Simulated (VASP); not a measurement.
These are PBEsol GGA, VASP's PBE PAW potentials (set 64) (plane waves; VASP) values and carry that method's errors.

A VASP calculation is set up with these files.

File KPOINTS:
```
Automatic mesh
0
Gamma
11 11 11
0 0 0
```

**KPOINTS_OPT**
```
k-points along high-symmetry lines
16
Line-mode
Reciprocal
  0.000000   0.000000   0.000000 ! GAMMA
 -0.500000  -0.500000   0.000000 ! X

 -0.500000  -0.500000   0.000000 ! X
 -0.375000  -0.375000   0.250000 ! U

 -0.375000   0.000000   0.375000 ! K
  0.000000   0.000000   0.000000 ! GAMMA

  0.000000   0.000000   0.000000 ! GAMMA
  0.000000   0.000000   0.500000 ! L

  0.000000   0.000000   0.500000 ! L
 -0.500000  -0.250000   0.250000 ! W

 -0.500000  -0.250000   0.250000 ! W
 -0.500000  -0.500000   0.000000 ! X
```

File POSCAR:
```
InSb
1
    0.0000000000     3.1583351006     3.1583351006
    3.1583351006     0.0000000000     3.1583351006
    3.1583351006     3.1583351006     0.0000000000
In Sb
1 1
Direct
  0.0000000000   0.0000000000   0.0000000000
  0.2500000000   0.2500000000   0.2500000000
```

### INCAR
```
SYSTEM = InSb
PREC = Accurate
ENCUT = 400
EDIFF = 1E-7
NELM = 100
ALGO = Normal
LREAL = .FALSE.
LASPH = .TRUE.
ISMEAR = 0
SIGMA = 0.05
GGA = PS
LMAXMIX = 4
LWAVE = .TRUE.
LCHARG = .FALSE.
LORBIT = 11
ISIF = 2
```

POTCAR, in this order: In_d Sb (PBE.64 set). Program: vasp_std.

What VASP printed:

OSZICAR:
```
       N       E                     dE             d eps       ncg     rms          rms(c)
DAV:   1     0.102351419299E+03    0.10235E+03   -0.70315E+03  1456   0.115E+03
DAV:   2    -0.122233256680E+01   -0.10357E+03   -0.10107E+03  1561   0.288E+02
DAV:   3    -0.760442540791E+01   -0.63821E+01   -0.63412E+01  1891   0.813E+01
DAV:   4    -0.776634793417E+01   -0.16192E+00   -0.16188E+00  1809   0.150E+01
DAV:   5    -0.777298820597E+01   -0.66403E-02   -0.66402E-02  2056   0.242E+00    0.463E+00
DAV:   6    -0.763735397969E+01    0.13563E+00   -0.21472E-01  1995   0.921E+00    0.264E+00
DAV:   7    -0.760818775249E+01    0.29166E-01   -0.91055E-02  1938   0.378E+00    0.680E-01
DAV:   8    -0.760725065978E+01    0.93709E-03   -0.91842E-03  1938   0.140E+00    0.337E-01
DAV:   9    -0.760759010698E+01   -0.33945E-03   -0.81622E-04  1612   0.288E-01    0.777E-02
DAV:  10    -0.760758951152E+01    0.59546E-06   -0.38908E-05  1880   0.503E-02    0.433E-02
DAV:  11    -0.760760781010E+01   -0.18299E-04   -0.30178E-05  1576   0.499E-02    0.226E-02
DAV:  12    -0.760760842270E+01   -0.61260E-06   -0.10680E-06  1815   0.751E-03    0.483E-03
DAV:  13    -0.760760805858E+01    0.36412E-06   -0.39568E-07  1596   0.592E-03    0.271E-03
DAV:  14    -0.760760815406E+01   -0.95483E-07   -0.10854E-08  1103   0.880E-04
   1 F= -.76076082E+01 E0= -.76076069E+01  d E =-.260691E-05
       N       E                     dE             ncg
       N       E                     dE             ncg
```

OUTCAR:
```
------------------------ aborting loop because EDIFF is reached ----------------------------------------
  FORCE on cell =-STRESS in cart. coord.  units (eV):
  Direction    XX          YY          ZZ          XY          YZ          ZX
  --------------------------------------------------------------------------------------
  Total        2.0021242      2.0021242      2.0021242      0.0000000      0.0000000     -0.0000000
  in kB       50.9092819     50.9092819     50.9092819      0.0000000      0.0000000     -0.0000000
  external PRESSURE =      50.9092819 kB  Pullay stress =       0.0000000 kB
  volume of cell :       63.01
      direct lattice vectors                 reciprocal lattice vectors
     0.000000000  3.158335101  3.158335101    -0.158311257  0.158311257  0.158311257
     3.158335101  0.000000000  3.158335101     0.158311257 -0.158311257  0.158311257
     3.158335101  3.158335101  0.000000000     0.158311257  0.158311257 -0.158311257
  FREE ENERGIE OF THE ION-ELECTRON SYSTEM (eV)
  ---------------------------------------------------
  free  energy   TOTEN  =        -7.6076081541 eV

  energy  without entropy=       -7.6076055472  energy(sigma->0) =       -7.60760685

 total charge

# of ion       s       p       d       tot
------------------------------------------
    1        0.872   0.795   9.873  11.540
    2        1.131   1.382   0.024   2.537
--------------------------------------------------
tot          2.003   2.177   9.897  14.077
```
(Selected blocks of OUTCAR.)

The compound is InSb in the zinc blende structure. This cell is one point of a volume scan, at 0.91 of the reference volume.
